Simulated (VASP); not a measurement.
Consider the following.

```
HfS2
1.0
    1.82424    -3.15968     0.00000
    1.82424     3.15968     0.00000
    0.00000     0.00000     6.55704
Hf S
1 2
Cartesian
  0.00000   0.00000   0.00000
  1.82424   1.05323   1.44212
  1.82424  -1.05323   5.11493
```

All values below come from PBE GGA, VASP's PBE PAW potentials (set 64) (plane waves; VASP). Numerical set-up: 480 eV cut-off, 6×6×4 Γ-centred mesh, Gaussian smearing of 0.050 eV, potentials Hf_pv S.

Without a dispersion term in the relaxation, distances and binding between the weakly bound layers, chains or molecules are unreliable, and so is what depends on them.

Each relaxation starts from this cell; other phases were not tried.

**Question.** The cell is relaxed at 5 GPa. What happens?

**Answer.** The volume per atom goes from 25.20 to 20.60 Å³ (-18.3 %), and the cell becomes a = 3.5707 Å, b = 3.5707 Å, c = 5.5956 Å, α = 90.00°, β = 90.00°, γ = 120.00°, space group P-3m1. The gap on the mesh goes from 1.25 to 0.63 eV.

Failed runs are left out, and for metals the shear rows, which the mesh's noise covers.

The compound is HfS2 in the 1T layered structure.
